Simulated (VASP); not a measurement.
# NaAg3 (Pm-3m) in VASP: a series of runs, part 2 of 2

VASP 6.6.1. Earlier steps stand in the parts before.

**5. Relaxation of cell and atoms, PBEsol, target pressure 20 GPa, at which the enthalpy is minimised**

This run uses another cell than the first one, of 24.81 Å³/atom.

Input file INCAR:

```
  PREC = Accurate
  ENCUT = 500
  EDIFF = 1E-7
  ISMEAR = -1
  SIGMA = 0.05
  LREAL = F
  LASPH = T
  NELM = 120
  ALGO = Normal
  ISIF = 3
  LWAVE = F
  LCHARG = F
  GGA = PS
  IBRION = 2
  NSW = 80
  EDIFFG = -0.01
  PSTRESS = 200.0
  GGA_COMPAT = F
  NELMIN = 4
```

Input file KPOINTS:

```
regular mesh
0
Gamma
  5 5 5
```

Input file POSCAR:

```
NaAg3
1.0
    4.6300000000      0.0000000000      0.0000000000
    0.0000000000      4.6300000000      0.0000000000
    0.0000000000      0.0000000000      4.6300000000
Na Ag
1 3
Direct
    0.0000000000      0.0000000000      0.0000000000
    0.5000000000      0.0000000000      0.0000000000
    0.0000000000      0.0000000000      0.5000000000
    0.0000000000      0.5000000000      0.0000000000
```

Potentials or basis: VASP PAW PBE potentials, release 64 (Na_pv, Ag).

Run with:

```
$ cat potpaw_PBE.64/Na_pv/POTCAR potpaw_PBE.64/Ag/POTCAR > POTCAR
$ mpirun -np 1 vasp_std > vasp.out
```

OUTCAR:

```text
PREC = Accurate
   ENCUT = 500
   EDIFF = 1E-7
   ISMEAR = -1
   LREAL = F
   LASPH = T
   NELM = 120
   ISIF = 3
   GGA = PS
   IBRION = 2
   NSW = 80
   EDIFFG = -0.01
   PSTRESS = 200.0
   NELMIN = 4

 ion  position               nearest neighbor table
   1  0.000  0.000  0.000-   2 2.31   3 2.31   4 2.31   3 2.31   4 2.31   2 2.31
   2  0.500  0.000  0.000-   1 2.31   1 2.31   4 3.27   3 3.27   4 3.27   3 3.27   3 3.27   4 3.27
                             3 3.27   4 3.27
   3  0.000  0.000  0.500-   1 2.31   1 2.31   4 3.27   2 3.27   2 3.27   4 3.27   4 3.27   4 3.27
                             2 3.27   2 3.27
   4  0.000  0.500  0.000-   1 2.31   1 2.31   3 3.27   3 3.27   2 3.27   2 3.27   3 3.27   3 3.27
                             2 3.27   2 3.27

  LATTYP: Found a simple cubic cell.
 ALAT       =     4.6300000000

  Lattice vectors:

 A1 = (   4.6300000000,   0.0000000000,   0.0000000000)
 A2 = (   0.0000000000,   4.6300000000,   0.0000000000)
 A3 = (   0.0000000000,   0.0000000000,   4.6300000000)

Analysis of symmetry for initial positions (statically):
=====================================================================
 Subroutine PRICEL returns:
 Original cell was already a primitive cell.

 Routine SETGRP: Setting up the symmetry group for a
 simple cubic supercell.

 Subroutine GETGRP returns: Found 48 space group operations
 (whereof 48 operations were pure point group operations)
 out of a pool of 48 trial point group operations.

[... 133 lines left out ...]
   LRPA    =     F    only Hartree local field effects (RPA)
 conjugate gradient relaxation of ions
 non-spin polarized calculation
  energy-cutoff  :      500.00
  volume of cell :       99.25
 maximum number of plane-waves:      2539
 NGX is ok and might be reduce to    36
   NGX = 17   NGY = 17   NGZ = 17

--------------------------------------- Ionic step        1  -------------------------------------------

 number of electron      40.0000013 magnetization

 Free energy of the ion-electron system (eV)
  ---------------------------------------------------
  ext. energy  EPLUGINS =         0.00000000
  ---------------------------------------------------
  free energy    TOTEN  =        -5.52315746 eV

  energy without entropy =       -5.51803228  energy(sigma->0) =       -5.52059487

 E-fermi :   3.0865     XC(G=0):  -9.3442

 val. band max:        2.9374549890   @ k =   0.4000   0.4000   0.2000
 cond. band min:       3.2426642404   @ k =   0.2000   0.0000   0.0000
 fundamental gap:      0.3052092514
 Fermi energy:         3.0865068835

 k-point     1 :       0.0000    0.0000    0.0000
  band No.  band energies     occupation
      1     -21.2533      2.00000
      2     -21.2533      2.00000
      3     -21.2533      2.00000
      4      -2.6614      2.00000
      5      -2.0442      2.00000
      6      -2.0442      2.00000
[... 458 lines left out ...]
--------------------------------------- Ionic step        6  -------------------------------------------

 number of electron      40.0000027 magnetization

 Free energy of the ion-electron system (eV)
  ---------------------------------------------------
  ext. energy  EPLUGINS =         0.00000000
  ---------------------------------------------------
  free energy    TOTEN  =        -4.29491318 eV

  energy without entropy =       -4.28933205  energy(sigma->0) =       -4.29212262

 E-fermi :   4.4342     XC(G=0): -10.1336

 val. band max:        4.2637578274   @ k =   0.4000   0.4000   0.2000
 cond. band min:       4.5863359719   @ k =   0.2000   0.0000   0.0000
 fundamental gap:      0.3225781444
 Fermi energy:         4.4341564843

 k-point     1 :       0.0000    0.0000    0.0000
  band No.  band energies     occupation
      1     -20.4786      2.00000
      2     -20.4786      2.00000
      3     -20.4786      2.00000
      4      -1.8693      2.00000
      5      -1.3494      2.00000
      6      -1.3494      2.00000
[... 294 lines left out ...]
  energy  without entropy=       -4.2893320496  energy(sigma->0) =       -4.29212262

  enthalpy is  TOTEN    =         6.2807499278 eV   P V=       10.5756631094

 reached required accuracy - stopping structural energy minimisation
```

OSZICAR:

```text
N       E                     dE             d eps       ncg     rms          rms(c)
DAV:   1     0.284300211331E+03    0.28430E+03   -0.19943E+04   488   0.164E+03
DAV:   2     0.358273922509E+01   -0.28072E+03   -0.27267E+03   512   0.381E+02
DAV:   3    -0.586898757944E+01   -0.94517E+01   -0.94135E+01   568   0.765E+01
[... 55 lines left out ...]
DAV:   1    -0.429530467893E+01    0.89623E-02   -0.72727E-03   480   0.901E-01    0.131E-01
DAV:   2    -0.429492842386E+01    0.37626E-03   -0.14079E-03   480   0.324E-01    0.406E-02
DAV:   3    -0.429491573169E+01    0.12692E-04   -0.30230E-05   528   0.534E-02    0.265E-02
DAV:   4    -0.429491322707E+01    0.25046E-05   -0.64487E-06   600   0.335E-02    0.169E-03
DAV:   5    -0.429491318164E+01    0.45430E-07   -0.80902E-07   496   0.107E-02
   6 F= 0.62807499E+01 E0= 0.62835405E+01  d E =-.367724E-04
```

It took 2.4 min on 1 thread of Intel Xeon 8481C, shared host; peak memory 0.22 GiB.

What came out:

| Item | Value |
| --- | --- |
| Free energy | -4.2949 eV |
| Relaxed volume | 21.18 Å³/atom |
| Relaxed cell | a = 4.392 Å, b = 4.392 Å, c = 4.392 Å, α = 90.00°, β = 90.00°, γ = 90.00° |
| Space group after relaxing (to 0.1 Å) | Pm-3m (No. 221) |
| Energy change on relaxing (the run minimises the enthalpy) | +307.1 meV/atom |
| Ionic steps | 6 |
| Pressure after relaxing | 20.0 GPa |
| Band gap on the k mesh | zero (bands 20 and 21 overlap by 2.60 eV) |

Step by step:
```csv
step,energy change (eV),largest force (eV/Å),pressure (GPa),volume (Å³)
1,0.0000,0.0000,8.59,99.25
2,2.6489,0.0000,33.20,75.97
3,1.2070,0.0000,19.81,84.89
4,1.2409,0.0000,20.12,84.62
5,1.2189,0.0000,19.91,84.80
6,1.2282,0.0000,20.01,84.72
```

Final structure:
```cif
data_structure
_symmetry_space_group_name_H-M 'P 1'
_symmetry_Int_Tables_number 1
_cell_length_a 4.3920
_cell_length_b 4.3920
_cell_length_c 4.3920
_cell_angle_alpha 90.000
_cell_angle_beta 90.000
_cell_angle_gamma 90.000
_cell_volume 84.72
loop_
_atom_site_label
_atom_site_type_symbol
_atom_site_fract_x
_atom_site_fract_y
_atom_site_fract_z
_atom_site_occupancy
Na1 Na 0.00000 0.00000 0.00000 1
Ag1 Ag 0.50000 0.00000 0.00000 1
Ag2 Ag 0.00000 0.00000 0.50000 1
Ag3 Ag 0.00000 0.50000 0.00000 1
```

Levels at points of the mesh, in eV from the Fermi level:
```
           k point  band 17  band 18  band 19  band 20  band 21  band 22
(0.00, 0.00, 0.00)    -3.54    -3.54    -3.30     2.14     2.14     2.14
```

Caveat: the cell is relaxed towards a set pressure, so the run minimises the enthalpy, not the energy; the PAW data sets were made with another functional, which shifts forces and pressure a little.

**6. Overview**

| task | cell | gap on the mesh (eV) | pressure (GPa) |
| --- | --- | --- | --- |
| single point | a = 5.106 Å, 4 atoms | none | 0.1 |
| relaxation of cell and atoms | relaxed to 30 GPa from a = 4.630 Å, 4 atoms | none | 30.0 |
| single point | a = 4.583 Å, 4 atoms | none | 10.3 |
| relaxation of cell and atoms | relaxed to 20 GPa from a = 4.630 Å, 4 atoms | none | 20.0 |

Alike in all rows: level PBEsol; potentials or basis VASP PAW PBE potentials, release 64 (Na_pv, Ag); no spin polarisation; k mesh 5 × 5 × 5; cutoff (eV) 500; smearing fermi-dirac 0.05 eV.

Caveats: the PAW data sets were made with another functional, which shifts forces and pressure a little; the cell is relaxed towards a set pressure, so the run minimises the enthalpy, not the energy (at least some runs); the volume moved by over 15 % at a fixed basis, so the end points are rough (at least some runs); the cell stands under pressure (at least some runs).

Absolute energies hang on the potentials; compare differences alone.

The gap in the log of VASP goes by the Fermi energy; the results here count the filled bands.